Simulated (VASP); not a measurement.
# ScInTeSe (P6_3mc) in VASP: a series of runs

Runs on ScInTeSe. Level: PBE. Tasks: relaxation of cell and atoms.

Program: VASP 6.6.1. These are calculated values, not measurements. Logs are shortened: lines on timing, memory, paths and dates and some standing lists are left out, and cuts for length are marked.

### Step 1. The crystal as given

It takes space group P6_3mc (No. 186, hexagonal). The conventional cell has a = 4.050 Å, b = 4.050 Å, c = 14.300 Å, α = 90.00°, β = 90.00°, γ = 120.00°. Sc (site symmetry 3m) is surrounded by 3 Se at 2.74 Å and 3 Te at 2.88 Å. In (site symmetry 3m) is surrounded by 3 Se at 3.08 Å and 3 Te at 3.10 Å. Around Te (site symmetry 3m) lie 3 Sc at 2.88 Å and 3 In at 3.10 Å. Se (site symmetry 3m) is surrounded by 3 Sc at 2.74 Å and 3 In at 3.08 Å.

The cell was built by a generator and needn't be a form met in nature.

### Step 2. Relaxation of cell and atoms, PBE

INCAR

```
PREC     = Normal         # precision mode
ENCUT    = 520            # plane-wave cutoff, eV
EDIFF    = 1E-4           # SCF threshold, eV
ISMEAR   = 0              # smearing method
SIGMA    = 0.15           # smearing width, eV
LREAL    = False          # projectors in reciprocal space
LASPH    = True           # aspherical terms in the spheres
NELM     = 60             # most SCF steps
ALGO     = Fast           # electronic algorithm
ISIF     = 3              # what is computed and relaxed
LWAVE    = False          # write WAVECAR
LCHARG   = False          # write CHGCAR
GGA      = PE             # functional
IBRION   = 2              # ionic algorithm
NSW      = 24             # ionic steps
EDIFFG   = -0.08          # ionic threshold
```

KPOINTS

```
regular mesh
0
Gamma
  4 4 1
```

POSCAR

```
ScInTeSe
1.0
    4.0500000000      0.0000000000      0.0000000000
   -2.0250000000      3.5074028900      0.0000000000
    0.0000000000      0.0000000000     14.3000000000
Sc In Te Se
2 2 2 2
Direct
    0.0000000000      0.0000000000      0.5000000000
    0.0000000000      0.0000000000      0.0000000000
    0.6666666700      0.3333333300      0.2600000000
    0.3333333300      0.6666666700      0.7600000000
    0.6666666700      0.3333333300      0.6180000000
    0.3333333300      0.6666666700      0.1180000000
    0.3333333300      0.6666666700      0.4000000000
    0.6666666700      0.3333333300      0.9000000000
```

Potentials or basis: VASP PAW PBE potentials, release 64 (Sc_sv, In_d, Te, Se).

Command:

```sh
cat potpaw_PBE.64/Sc_sv/POTCAR potpaw_PBE.64/In_d/POTCAR potpaw_PBE.64/Te/POTCAR potpaw_PBE.64/Se/POTCAR > POTCAR
mpirun -np 1 vasp_std > vasp.out
```

OUTCAR:

```text
PREC = Normal
   ENCUT = 520
   EDIFF = 1E-4
   ISMEAR = 0
   LREAL = False
   LASPH = True
   NELM = 60
   ISIF = 3
   GGA = PE
   IBRION = 2
   NSW = 24
   EDIFFG = -0.08

 ion  position               nearest neighbor table
   1  0.000  0.000  0.500-   7 2.74   7 2.74   7 2.74   5 2.88   5 2.88   5 2.88
   2  0.000  0.000  0.000-   8 2.74   8 2.74   8 2.74   6 2.88   6 2.88   6 2.88
   3  0.667  0.333  0.260-   7 3.08   7 3.08   7 3.08   6 3.10   6 3.10   6 3.10
   4  0.333  0.667  0.760-   8 3.08   8 3.08   8 3.08   5 3.10   5 3.10   5 3.10
   5  0.667  0.333  0.618-   1 2.88   1 2.88   1 2.88   4 3.10   4 3.10   4 3.10
   6  0.333  0.667  0.118-   2 2.88   2 2.88   2 2.88   3 3.10   3 3.10   3 3.10
   7  0.333  0.667  0.400-   1 2.74   1 2.74   1 2.74   3 3.08   3 3.08   3 3.08
   8  0.667  0.333  0.900-   2 2.74   2 2.74   2 2.74   4 3.08   4 3.08   4 3.08

  LATTYP: Found a hexagonal cell.
 ALAT       =     4.0500000000
 C/A-ratio  =     3.5308641975

  Lattice vectors:

 A1 = (   4.0500000000,   0.0000000000,   0.0000000000)
 A2 = (  -2.0250000000,   3.5074028900,   0.0000000000)
 A3 = (   0.0000000000,   0.0000000000,  14.3000000000)

Analysis of symmetry for initial positions (statically):
=====================================================================
 Subroutine PRICEL returns:
 Original cell was already a primitive cell.

 Routine SETGRP: Setting up the symmetry group for a
 hexagonal supercell.

 Subroutine GETGRP returns: Found 12 space group operations
 (whereof  6 operations were pure point group operations)
 out of a pool of 24 trial point group operations.

The static configuration has the point symmetry C_3v.
 The point group associated with its full space group is C_6v.

Analysis of symmetry for dynamics (positions and initial velocities):
=====================================================================
 Subroutine PRICEL returns:
 Original cell was already a primitive cell.

 Routine SETGRP: Setting up the symmetry group for a
 hexagonal supercell.

 Subroutine GETGRP returns: Found 12 space group operations
 (whereof  6 operations were pure point group operations)
 out of a pool of 24 trial point group operations.

The dynamic configuration has the point symmetry C_3v.
 The point group associated with its full space group is C_6v.

 Subroutine INISYM returns: Found 12 space group operations
 (whereof  6 operations are pure point group operations),
 and found     1 'primitive' translations

----------------------------------------------------------------------------------------

                                     Primitive cell

  volume of cell :     203.1312

  direct lattice vectors                    reciprocal lattice vectors
[... 76 lines left out ...]
   ENCUT  =  520.0 eV  38.22 Ry    6.18 a.u.   7.53  7.53 26.59*2*pi/ulx,y,z
   NELM   =     60;   NELMIN=  2; NELMDL= -5     # of ELM steps
   EDIFF  = 0.1E-03   stopping-criterion for ELM
   LREAL  =      F    real-space projection
   EDIFFG = -.8E-01   stopping-criterion for IOM
   NSW    =     24    number of steps for IOM
   IBRION =      2    ionic relax: 0-MD 1-quasi-New 2-CG
   NFREE  =      1    steps in history (QN), initial steepest desc. (CG)
   ISIF   =      3    stress and relaxation
   ISYM   =      2    0-nonsym 1-usesym 2-fastsym
   POTIM  = 0.5000    time-step for ionic-motion
   TEBEG  =    0.0;   TEEND  =   0.0 temperature during run
   PSTRESS=    0.0 pullay stress
   NELECT =      72.0000    total number of electrons
   NUPDOWN=      -1.0000    fix difference up-down
   EMIN   =  10.00;   EMAX   =-10.00  energy-range for DOS
   EFERMI =   0.00;   METHOD = LEGACY
   ISMEAR =     0;   SIGMA  =   0.15  broadening in eV -4-tet -1-fermi 0-gaus
   EFERMI_NEDOS =   21; number of points for ismear=-14 and -15
   IALGO  =     68    algorithm
   IMIX   =      4    mixing-type and parameters
     AMIX     =   0.40;   BMIX     =  1.00
     AMIX_MAG =   1.60;   BMIX_MAG =  1.00
  volume/ion in A,a.u.               =      25.39       171.35
  Fermi-wavevector in a.u.,A,eV,Ry     =   1.158582  2.189402 18.263265  1.342312
  Thomas-Fermi vector in A             =   2.295183
   LORBIT       =      0    0 simple, 1 ext, 2 COOP (PROOUT), +10 PAW based schemes
   GGA     = PE    functional components
   LHFCALC =     F    Hartree Fock is set to
   AEXX    =    0.0000 exact exchange contribution
   IVDW    =     0    specifies the selected vdW correction
   LEPSILON=     F    determine dielectric tensor
   LRPA    =     F    only Hartree local field effects (RPA)
 conjugate gradient relaxation of ions
 non-spin polarized calculation
 RMM-DIIS sequential band-by-band and
 Gauss-broadening in eV      SIGMA  =   0.15
  energy-cutoff  :      520.00
  volume of cell :      203.13
 maximum number of plane-waves:      5491
   NGX = 15   NGY = 15   NGZ = 53

--------------------------------------- Ionic step        1  -------------------------------------------

 number of electron      71.9999937 magnetization

 Free energy of the ion-electron system (eV)
  ---------------------------------------------------
  ext. energy  EPLUGINS =         0.00000000
  ---------------------------------------------------
  free energy    TOTEN  =       -38.21139525 eV

  energy without entropy =      -38.19594504  energy(sigma->0) =      -38.20367015

------------------------ aborting loop because EDIFF is reached ----------------------------------------

  FORCE on cell =-STRESS in cart. coord.  units (eV):
  Direction    XX          YY          ZZ          XY          YZ          ZX
  --------------------------------------------------------------------------------------
  -------------------------------------------------------------------------------------
  Total        5.0040321      5.0040321     11.9964926      0.0000000      0.0000000     -0.0000000
  in kB       39.4688025     39.4688026     94.6211358      0.0000000      0.0000000     -0.0000000
  external PRESSURE =      57.8529136 kB  Pullay stress =       0.0000000 kB
[... 281 lines left out ...]
--------------------------------------- Ionic step        8  -------------------------------------------

 number of electron      71.9999945 magnetization

 Free energy of the ion-electron system (eV)
  ---------------------------------------------------
  ext. energy  EPLUGINS =         0.00000000
  ---------------------------------------------------
  free energy    TOTEN  =       -38.86140879 eV

  energy without entropy =      -38.84184992  energy(sigma->0) =      -38.85162936

 E-fermi :   5.5305     XC(G=0):  -9.3552

 val. band max:        4.6773279447   @ k =   0.0000   0.0000   0.0000
 cond. band min:       5.6028184162   @ k =   0.0000   0.0000   0.0000
 fundamental gap:      0.9254904714
 Fermi energy:         5.5305427296

 k-point     1 :       0.0000    0.0000    0.0000
  band No.  band energies     occupation
      1     -45.2609      2.00000
      2     -45.2609      2.00000
      3     -23.8788      2.00000
      4     -23.8788      2.00000
      5     -23.8543      2.00000
      6     -23.8543      2.00000
[... 208 lines left out ...]
  FREE ENERGIE OF THE ION-ELECTRON SYSTEM (eV)
  ---------------------------------------------------
  free  energy   TOTEN  =       -38.8614087923 eV

  energy  without entropy=      -38.8418499184  energy(sigma->0) =      -38.85162936

 reached required accuracy - stopping structural energy minimisation
```

It took 3.5 min on 1 thread of Intel Xeon Platinum 8488C (Sapphire Rapids), shared host; peak memory 0.24 GiB.

Results:

```
Free energy                            : -38.8614 eV
Relaxed volume                         : 28.35 Å³/atom
Relaxed cell                           : a = 4.074 Å, b = 4.074 Å, c = 15.782 Å, α = 90.00°, β = 90.00°, γ = 120.00°
Space group after relaxing (to 0.05 Å) : P6_3mc (No. 186)
Energy gained by relaxing              : 81.3 meV/atom
Ionic steps                            : 8
Pressure after relaxing                : 0.0 GPa
Largest force after relaxing           : 0.079 eV/Å
Band gap on the k mesh                 : none (metal or under the smearing width)
```

Forces on the atoms (eV/Å):
```
Sc   0.000  0.000 -0.001
Sc   0.000  0.000 -0.001
In   0.000  0.000  0.011
In   0.000  0.000  0.011
Te   0.000  0.000 -0.079
Te   0.000  0.000 -0.079
Se   0.000  0.000  0.070
Se   0.000  0.000  0.070
```

Step by step:
```
step  energy change (eV)  largest force (eV/Å)  pressure (GPa)  volume (Å³)
   1              0.0000                0.4104            5.79       203.13
   2             -0.4672                0.6424           -1.65       231.17
   3             -0.4802                0.6017           -0.55       226.32
   4             -0.4803                0.5945           -0.67       226.92
   5             -0.5757                0.4157           -0.36       225.90
   6             -0.6357                0.1980            0.16       224.60
   7             -0.6433                0.0971            0.40       223.97
   8             -0.6500                0.0793            0.01       226.80
```

Final structure:
```cif
data_structure
_symmetry_space_group_name_H-M 'P 1'
_symmetry_Int_Tables_number 1
_cell_length_a 4.0735
_cell_length_b 4.0735
_cell_length_c 15.7825
_cell_angle_alpha 90.000
_cell_angle_beta 90.000
_cell_angle_gamma 120.000
_cell_volume 226.80
loop_
_atom_site_label
_atom_site_type_symbol
_atom_site_fract_x
_atom_site_fract_y
_atom_site_fract_z
_atom_site_occupancy
Sc1 Sc 0.00000 0.00000 0.49866 1
Sc2 Sc 0.00000 0.00000 0.99866 1
In1 In 0.66667 0.33333 0.26137 1
In2 In 0.33333 0.66667 0.76137 1
Te1 Te 0.66667 0.33333 0.61111 1
Te2 Te 0.33333 0.66667 0.11111 1
Se1 Se 0.33333 0.66667 0.40685 1
Se2 Se 0.66667 0.33333 0.90685 1
```

Caveat: the k mesh is coarse (spacing up to 0.45 Å⁻¹), so the values aren't converged; the relaxation stopped at a loose force limit of 0.08 eV/Å, so its end isn't a converged minimum.

### Step 3. Relaxation of cell and atoms, PBE

INCAR is that of step 2.

KPOINTS

```
regular mesh
0
Gamma
  5 5 5
```

POSCAR

```
ScInTeSe
1.0
    2.0250000000      1.1691343000      7.1666666700
   -2.0250000000      1.1691343000      7.1666666700
    0.0000000000     -2.3382685900      7.1666666700
Sc In Te Se
1 1 1 1
Direct
    0.0000000000      0.0000000000      0.0000000000
    0.5000000000      0.5000000000      0.5000000000
    0.2540000000      0.2540000000      0.2540000000
    0.7340000000      0.7340000000      0.7340000000
```

Potentials or basis: VASP PAW PBE potentials, release 64 (Sc_sv, In_d, Te, Se).

Command:

```sh
cat potpaw_PBE.64/Sc_sv/POTCAR potpaw_PBE.64/In_d/POTCAR potpaw_PBE.64/Te/POTCAR potpaw_PBE.64/Se/POTCAR > POTCAR
mpirun -np 1 vasp_std > vasp.out
```

It took 7.9 min on 1 thread of Intel Xeon Platinum 8488C (Sapphire Rapids), shared host; peak memory 0.33 GiB.

The run converged. Its results:

| Quantity | Value |
| --- | --- |
| Free energy | -19.4748 eV |
| Relaxed volume | 28.60 Å³/atom |
| Relaxed cell | a = 8.192 Å, b = 8.192 Å, c = 8.192 Å, α = 29.01°, β = 29.01°, γ = 29.01° |
| Space group after relaxing (to 0.05 Å) | R3m (No. 160) |
| Energy gained by relaxing | 89.4 meV/atom |
| Ionic steps | 11 |
| Pressure after relaxing | 0.0 GPa |
| Largest force after relaxing | 0.079 eV/Å |
| Band gap on the k mesh | 0.22 eV, indirect (least direct gap 0.62 eV) |

Forces on the atoms (eV/Å):
```
Sc   0.000  0.000 -0.079
In   0.000  0.000  0.011
Te   0.000  0.000  0.071
Se   0.000  0.000 -0.003
```

The path:
```tsv
step	energy change (eV)	largest force (eV/Å)	pressure (GPa)	volume (Å³)
1	0.0000	1.0367	5.60	101.80
2	-0.2496	0.6911	-1.86	115.45
3	-0.2521	0.6871	-0.47	113.38
4	-0.2525	0.6691	-0.77	113.86
5	-0.3060	0.4910	-0.40	113.27
6	-0.3352	0.3288	-0.02	112.75
7	-0.3458	0.3176	1.04	111.69
8	-0.3494	0.1899	0.83	112.12
9	-0.3495	0.2389	0.65	112.04
10	-0.3575	0.1051	-0.12	114.32
11	-0.3576	0.0791	0.03	114.39
```

Final structure:
```
Sc In Te Se
1.0
     2.05205    1.18475    7.84192
    -2.05205    1.18475    7.84192
     0.00000   -2.36950    7.84192
Sc In Te Se
1 1 1 1
Direct
  0.00305 0.00305 0.00305
  0.49468 0.49468 0.49468
  0.26062 0.26062 0.26062
  0.72965 0.72965 0.72965
```

Levels at points of the mesh, in eV from the valence-band top:
| k point | band 16 | band 17 | band 18 | band 19 | band 20 | band 21 |
| --- | --- | --- | --- | --- | --- | --- |
| (0.00, 0.00, 0.00) | -2.24 | -0.92 | -0.92 | 0.62 | 0.62 | 1.06 |

Caveat: spin-orbit coupling is left out, which moves the levels of the heavy elements; an odd mesh through Γ misses points on the zone boundary, where band edges often lie; the relaxation stopped at a loose force limit of 0.08 eV/Å, so its end isn't a converged minimum.
